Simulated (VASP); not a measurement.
Computed with PW91 GGA, VASP's PBE PAW potentials (set 64) (plane waves; VASP).

Input for VASP

### POSCAR
```
Ag2O
1
    4.8056310829     0.0000000000     0.0000000000
    0.0000000000     4.8056310829     0.0000000000
    0.0000000000     0.0000000000     4.8056310829
Ag O
4 2
Direct
  0.7500000000   0.2500000000   0.7500000000
  0.2500000000   0.7500000000   0.7500000000
  0.7500000000   0.7500000000   0.2500000000
  0.2500000000   0.2500000000   0.2500000000
  0.0000000000   0.0000000000   0.0000000000
  0.5000000000   0.5000000000   0.5000000000
```

KPOINTS:
```
Automatic
0
gamma
  7 7 7
0 0 0
```

INCAR:
```
SYSTEM = Ag2O
PREC = Accurate
ENCUT = 520
EDIFF = 1E-7
NELM = 100
ALGO = Normal
LREAL = .FALSE.
LASPH = .TRUE.
ISMEAR = 1
SIGMA = 0.1
GGA = 91
LMAXMIX = 4
LWAVE = .FALSE.
LCHARG = .FALSE.
ISIF = 2
```

POTCAR, in this order: Ag O (PBE.64 set). Program: vasp_std.

**Question.** Predict the energy per atom (σ→0), band gap (on the k-mesh).

**Answer.** 
```json
{
  "energy per atom (σ→0)": "-3.620 eV/atom",
  "band gap (on the k-mesh)": "none (metal, semimetal or under 0.01 eV)"
}
```

### OSZICAR
```
...
DAV:  10    -0.217185323210E+02   -0.27456E-04   -0.29795E-02  1368   0.103E+00    0.251E-01
DAV:  11    -0.217184589731E+02    0.73348E-04   -0.68353E-04  1553   0.154E-01    0.155E-01
DAV:  12    -0.217184425459E+02    0.16427E-04   -0.20502E-04  1347   0.954E-02    0.264E-02
DAV:  13    -0.217184343999E+02    0.81460E-05   -0.57803E-05  1994   0.574E-02    0.124E-02
DAV:  14    -0.217184342738E+02    0.12611E-06   -0.50188E-06  1368   0.138E-02    0.700E-03
DAV:  15    -0.217184340510E+02    0.22273E-06   -0.24935E-06  1421   0.854E-03    0.170E-03
DAV:  16    -0.217184339683E+02    0.82760E-07   -0.30979E-07  1154   0.394E-03
   1 F= -.21718434E+02 E0= -.21718573E+02  d E =0.418043E-03
```

The compound is Ag2O in the cuprite structure. It was relaxed first.
